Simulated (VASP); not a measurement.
## RbCdF₃ in VASP 6.6.1, single-point calculation

INCAR

```
LWAVE = .FALSE.
PREC = Accurate
NBANDS = 29
GGA = PE
ISMEAR = -1
ENCUT = 520
LASPH = .TRUE.
NELM = 93
IBRION = -1
LCHARG = .FALSE.
NSW = 0
ISIF = 2
LREAL = Auto
SIGMA = 0.02
EDIFF = 1E-7
```

KPOINTS

```
KPOINTS created by Atomic Simulation Environment
0
Gamma
6 6 6
0 0 0
```

POSCAR

```
Rb Cd F
 1.0000000000000000
     4.4145909190513093    0.0000000000000000    0.0000000000000000
     0.0000000000000000    4.4145909190513093    0.0000000000000000
     0.0000000000000000    0.0000000000000000    4.4145909190513093
 Rb  Cd  F
   1   1   3
Cartesian
  0.0000000000000000  0.0000000000000000 -0.0000000000000000
  2.2072954595256546  2.2072954595256546  2.2072954595256546
  2.2072954595256546  2.2072954595256546  0.0000000000000000
  2.2072954595256546  0.0000000000000000  2.2072954595256546
  0.0000000000000000  2.2072954595256546  2.2072954595256546
```

The recommended PBE PAW datasets give the neutral cell 42 valence electrons.

Command

```
mpirun -np 1 vasp_std
```

OSZICAR

```
N       E                     dE             d eps       ncg     rms          rms(c)
DAV:   1     0.310410112945E+03    0.31041E+03   -0.23381E+04  1160   0.142E+03
DAV:   2    -0.456667563368E+01   -0.31498E+03   -0.30750E+03  1372   0.344E+02
DAV:   3    -0.216443006455E+02   -0.17078E+02   -0.17009E+02  1390   0.847E+01
DAV:   4    -0.219719685484E+02   -0.32767E+00   -0.32735E+00  1642   0.978E+00
DAV:   5    -0.219779402499E+02   -0.59717E-02   -0.59712E-02  1392   0.934E-01    0.128E+01
DAV:   6    -0.192214204305E+02    0.27565E+01   -0.87233E+00  1560   0.368E+01    0.914E+00
DAV:   7    -0.192805668095E+02   -0.59146E-01   -0.13657E+00  1225   0.846E+00    0.570E+00
DAV:   8    -0.192722448375E+02    0.83220E-02   -0.32039E-01  1240   0.415E+00    0.107E+00
DAV:   9    -0.192495347602E+02    0.22710E-01   -0.93702E-02  1382   0.254E+00    0.139E-01
DAV:  10    -0.192506033915E+02   -0.10686E-02   -0.61044E-03  1306   0.643E-01    0.163E-01
DAV:  11    -0.192507391926E+02   -0.13580E-03   -0.17333E-04  1448   0.929E-02    0.535E-02
DAV:  12    -0.192508342406E+02   -0.95048E-04   -0.10305E-04  1205   0.773E-02    0.304E-02
DAV:  13    -0.192508356086E+02   -0.13680E-05   -0.35676E-06  1403   0.158E-02    0.712E-03
DAV:  14    -0.192508357076E+02   -0.99041E-07   -0.21564E-07  1149   0.452E-03
   1 F= -.19250836E+02 E0= -.19250836E+02  d E =-.254776E-12
```

From OUTCAR

```
k-points           NKPTS =     20   k-points in BZ     NKDIM =     20   number of bands    NBANDS=     29

   NELECT =      42.0000    total number of electrons

   dimension x,y,z NGX =    36 NGY =   36 NGZ =   36
   dimension x,y,z NGXF=    72 NGYF=   72 NGZF=   72

  energy-cutoff  :      520.00
  volume of cell :       86.03
      direct lattice vectors                 reciprocal lattice vectors
     4.414590919  0.000000000  0.000000000     0.226521555  0.000000000  0.000000000
     0.000000000  4.414590919  0.000000000     0.000000000  0.226521555  0.000000000
     0.000000000  0.000000000  4.414590919     0.000000000  0.000000000  0.226521555

 k-points in reciprocal lattice and weights: KPOINTS created by Atomic Simulation Env
   0.00000000  0.00000000  0.00000000       0.005
   0.16666667  0.00000000  0.00000000       0.028
   0.33333333  0.00000000  0.00000000       0.028
   0.50000000  0.00000000  0.00000000       0.014
   0.16666667  0.16666667  0.00000000       0.056
   0.33333333  0.16666667  0.00000000       0.111
   0.50000000  0.16666667  0.00000000       0.056
   0.33333333  0.33333333  0.00000000       0.056
   ...

 E-fermi :  -0.8357

 k-point     1 :       0.0000    0.0000    0.0000
  band No.  band energies     occupation
      1     -25.2751      2.00000
      2     -22.1597      2.00000
      3     -21.8991      2.00000
      4     -21.8991      2.00000
      5      -9.3606      2.00000
      6      -9.3606      2.00000
      7      -9.3606      2.00000
      8      -6.4176      2.00000
      9      -6.4176      2.00000
     10      -6.4176      2.00000
     11      -5.9898      2.00000
     12      -5.9898      2.00000
     13      -4.5692      2.00000
     14      -4.5692      2.00000
     15      -4.5692      2.00000
     16      -3.0641      2.00000
     17      -3.0641      2.00000
     18      -3.0641      2.00000
     19      -2.9261      2.00000
     20      -2.9261      2.00000
     21      -2.9261      2.00000
     22       1.8315      0.00000
     23       6.7779      0.00000
     24       6.7779      0.00000
     25       7.7132      0.00000
     26       9.3743      0.00000
     27       9.3743      0.00000
     28       9.3743      0.00000
     29      11.1375      0.00000

 k-point     2 :       0.1667    0.0000    0.0000
  band No.  band energies     occupation
      1     -25.2697      2.00000
      2     -22.1444      2.00000
      3     -21.9023      2.00000
      4     -21.8982      2.00000
      5      -9.3722      2.00000
      6      -9.3502      2.00000
      7      -9.3502      2.00000
      8      -6.5531      2.00000
      9      -6.4596      2.00000
     10      -6.4596      2.00000
     11      -6.4167      2.00000
     12      -5.9895      2.00000
     13      -4.5507      2.00000
     14      -4.5507      2.00000
     15      -4.0974      2.00000
     16      -3.1001      2.00000
     17      -3.0542      2.00000
     18      -3.0542      2.00000
     19      -3.0208      2.00000
     20      -2.9208      2.00000
     21      -2.9208      2.00000
     22       2.3053      0.00000
     23       6.9233      0.00000
     24       6.9661      0.00000
     25       7.8496      0.00000
     26       9.1883      0.00000
     27       9.1883      0.00000
     28       9.4293      0.00000
     29      11.2253      0.00000

 ...

  Total        2.0270060      2.0270060      2.0270060     -0.0000000     -0.0000000      0.0000000
  in kB       37.7480229     37.7480229     37.7480229     -0.0000000     -0.0000000      0.0000000
  external PRESSURE =      37.7480229 kB  Pullay stress =       0.0000000 kB

 POSITION                                       TOTAL-FORCE (eV/Angst)
 -----------------------------------------------------------------------------------
      0.00000      0.00000      0.00000         0.000000      0.000000      0.000000
      2.20730      2.20730      2.20730         0.000000      0.000000      0.000000
      2.20730      2.20730      0.00000         0.000000      0.000000      0.000000
      2.20730      0.00000      2.20730         0.000000      0.000000      0.000000
      0.00000      2.20730      2.20730         0.000000      0.000000      0.000000
 -----------------------------------------------------------------------------------
    total drift:                                0.000000      0.000000      0.000000

  FREE ENERGIE OF THE ION-ELECTRON SYSTEM (eV)
  ---------------------------------------------------
  free  energy   TOTEN  =       -19.2508357076 eV

  energy  without entropy=      -19.2508357076  energy(sigma->0) =      -19.25083571
```

It converged. Results: gap between bands v and c on the k mesh 3.20 eV; least direct gap on the k mesh 4.76 eV; pressure 3.8 GPa. Band v is the last that the valence electrons fill when counted band by band, and c is the next.

On sound settings PBE gives a gap of 3.20 eV on its mesh and a pressure of 3.8 GPa for the intended cell.

The run took about 54 s on one core of a shared host (Intel Xeon Platinum 8488C) and held 0.22 GiB at most.
